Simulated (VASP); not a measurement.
Method: PBE GGA, VASP's PBE PAW potentials (set 64) (plane waves; VASP 6.6.1).

VASP input:

### POSCAR
```
Bi2Te3 bilayer
1
    4.4401457520    -0.0000000000     0.0000000000
   -2.2200728759     3.8452789132    -0.0000000000
    0.0000000000    -0.0000000000    35.5563008925
Bi Te
4 6
Direct
  0.3333330000   0.6666670000   0.2910701599
  0.0000000000   0.0000000000   0.5934723310
  0.0000000000   0.0000000000   0.4065276690
  0.6666670000   0.3333330000   0.7089298401
  1.0000000000   1.0000000000   0.2429015258
  0.6666670000   0.3333330000   0.3488277051
  0.3333330000   0.6666670000   0.4550411888
  0.6666670000   0.3333330000   0.5449588112
  0.3333330000   0.6666670000   0.6511722949
  0.0000000000   0.0000000000   0.7570984742
```

INCAR:
```
SYSTEM=Bi2Te3 bilayer
PREC=Normal; ENCUT=400; LREAL=.False.
LASPH=.True.
EDIFF=1E-6; NELM=100; NELMIN=4
ALGO=Normal; LMAXMIX=4
ISMEAR=0; SIGMA=0.05
GGA=PE
LWAVE=.False.; LCHARG=.False.; LORBIT=11
LVHAR=.True.
```

File KPOINTS:
```
kpoints
0
G
  12 12 1
```

POTCAR, in this order: Bi_d Te (PBE.64 set). Program: vasp_std. Read from the step before: WAVECAR.

What VASP printed:

**OSZICAR**
```
       N       E                     dE             d eps       ncg     rms          rms(c)
DAV:   1    -0.367638766446E+02   -0.36764E+02   -0.91423E-04  2468   0.313E-01    0.335E-02
DAV:   2    -0.367639394082E+02   -0.62764E-04   -0.13365E-04  2640   0.465E-01    0.414E-02
DAV:   3    -0.367637472146E+02    0.19219E-03   -0.29982E-05  2898   0.123E-01    0.304E-03
DAV:   4    -0.367637498222E+02   -0.26076E-05   -0.25429E-05  2154   0.376E-02    0.351E-03
DAV:   5    -0.367637498881E+02   -0.65917E-07   -0.49697E-07  1574   0.384E-03
   1 F= -.36763750E+02 E0= -.36763750E+02  d E =-.849408E-18
```

OUTCAR:
```
------------------------ aborting loop because EDIFF is reached ----------------------------------------
  FORCE on cell =-STRESS in cart. coord.  units (eV):
  Direction    XX          YY          ZZ          XY          YZ          ZX
  --------------------------------------------------------------------------------------
  Total       -0.0852857     -0.0852857      0.0664508     -0.0000000      0.0000000     -0.0000000
  in kB       -0.2250842     -0.2250842      0.1753755     -0.0000000      0.0000000     -0.0000000
  external PRESSURE =      -0.0915976 kB  Pullay stress =       0.0000000 kB
  volume of cell :      607.07
      direct lattice vectors                 reciprocal lattice vectors
     4.440145752  0.000000000  0.000000000     0.225217832  0.130029579  0.000000000
    -2.220072876  3.845278913  0.000000000     0.000000000  0.260059159  0.000000000
     0.000000000  0.000000000 35.556300892     0.000000000  0.000000000  0.028124410
 POSITION                                       TOTAL-FORCE (eV/Angst)
 -----------------------------------------------------------------------------------
     -0.00000      2.56352     10.34938         0.000000     -0.000000     -0.019292
      0.00000      0.00000     21.10168        -0.000000     -0.000000     -0.023785
      0.00000      0.00000     14.45462        -0.000000      0.000000      0.023785
      2.22008      1.28176     25.20692        -0.000000      0.000000      0.019292
      0.00000      0.00000      8.63668        -0.000000      0.000000     -0.004101
      2.22008      1.28176     12.40302        -0.000000      0.000000      0.002564
     -0.00000      2.56352     16.17958         0.000000      0.000000      0.000018
      2.22008      1.28176     19.37672        -0.000000     -0.000000     -0.000018
     -0.00000      2.56352     23.15328         0.000000     -0.000000     -0.002564
      0.00000      0.00000     26.91962        -0.000000     -0.000000      0.004101
 -----------------------------------------------------------------------------------
    total drift:                                0.000000     -0.000000      0.000000
  FREE ENERGIE OF THE ION-ELECTRON SYSTEM (eV)
  ---------------------------------------------------
  free  energy   TOTEN  =       -36.7637498881 eV

  energy  without entropy=      -36.7637498881  energy(sigma->0) =      -36.76374989

 total charge

# of ion       s       p       d       tot
------------------------------------------
    1        1.604   1.101   9.944  12.649
    2        1.603   1.105   9.943  12.651
    3        1.603   1.105   9.943  12.651
    4        1.604   1.101   9.944  12.649
    5        1.394   1.932   0.017   3.343
    6        1.381   1.974   0.019   3.375
    7        1.399   1.919   0.019   3.336
    8        1.399   1.919   0.019   3.336
    9        1.381   1.974   0.019   3.375
   10        1.394   1.932   0.017   3.343
--------------------------------------------------
tot         14.764  16.061  39.883  70.707
```
(Selected blocks of OUTCAR.)

OUTCAR:
```
 val. band max:        0.8527101457   @ k =   0.0000   0.0000   0.0000

 cond. band min:       1.5622333615   @ k =   0.0000   0.0000   0.0000


 Fermi energy:         1.1402537531

 k-point     1 :       0.0000    0.0000    0.0000
  band No.  band energies     occupation
      1     -21.9431      2.00000
      2     -21.9431      2.00000
      3     -21.9431      2.00000
      4     -21.9431      2.00000
      5     -21.9363      2.00000
      6     -21.9362      2.00000
      7     -21.9328      2.00000
      8     -21.9328      2.00000
      9     -21.9328      2.00000
     10     -21.9328      2.00000
     11     -21.9276      2.00000
     12     -21.9276      2.00000
     13     -21.9276      2.00000
     14     -21.9276      2.00000
     15     -21.9221      2.00000
     16     -21.9221      2.00000
     17     -21.9180      2.00000
     18     -21.9180      2.00000
     19     -21.9180      2.00000
     20     -21.9180      2.00000
     21     -11.7765      2.00000
     22     -11.7513      2.00000
     23     -11.3203      2.00000
     24     -11.2657      2.00000
     25      -9.6901      2.00000
     26      -9.5949      2.00000
     27      -8.0044      2.00000
     28      -7.8123      2.00000
     29      -6.9126      2.00000
     30      -6.7744      2.00000
     31      -1.1090      2.00000
     32      -0.8163      2.00000
     33      -0.4814      2.00000
     34      -0.4392      2.00000
     35      -0.4392      2.00000
     36      -0.4184      2.00000
     37      -0.4184      2.00000
     38      -0.2217      2.00000
     39      -0.2217      2.00000
     40      -0.1696      2.00000
     41      -0.1696      2.00000
     42       0.0615      2.00000
     43       0.1002      2.00000
     44       0.3364      2.00000
     45       0.3364      2.00000
     46       0.3907      2.00000
     47       0.3907      2.00000
     48       0.8527      2.00000
     49       1.5622      0.00000
     50       1.6981      0.00000
     51       2.1806      0.00000
...
```

Unless said otherwise, spin-orbit coupling is left out, though it shifts the bands of the heavy elements here.

The cell is a sheet with vacuum, built from Bi2Te3 (tetradymite).
